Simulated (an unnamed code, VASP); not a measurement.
## SnPb in VASP and in the unnamed code

```xyz
2
Lattice="4.7744 0.0000 0.0000 -2.3872 4.1347 0.0000 0.0000 0.0000 28.0000" Properties=species:S:1:pos:R:3 pbc="T T T"
Sn    0.0000    2.7565   14.4536
Pb    2.3872    1.3782   13.5464
```

The cell was built by a generator and needn't be a form met in nature.

Alike in both runs: functional PBE; dispersion D3(BJ); k mesh 12 × 12 × 1; occupations gaussian, width 0.1 eV; no spin polarisation.

The unnamed code relaxed the structure, and its values are those at the end. VASP's run is a single point on that final structure, the one shown.

```csv
,VASP,unnamed code
version,VASP 6.6.1,unnamed code
potentials or method,"VASP PAW PBE potentials, release 64 (Sn_d, Pb_d)","scalar-relativistic, plane waves, PAW"
plane-wave cutoff (eV),520,420
valence electrons in the cell,28,28
```

The unnamed code gave:

```
gap on the k mesh at the Fermi level (eV)  : none
rms of the force components (eV/Å)         : 0.002
work function, face that differs most (eV) : 4.07
```

Problem. What did VASP give for the same quantities?

Solution. gap on the k mesh at the Fermi level (eV): none; rms of the force components (eV/Å): 0.004; work function, face that differs most (eV): 4.06.

A gap of «none» marks a metal or a gap that the smearing closes. With one functional, cell and mesh, what is left measures potentials, basis and numerics.

The runs have no spin-orbit coupling, so splittings on Pb are missing.
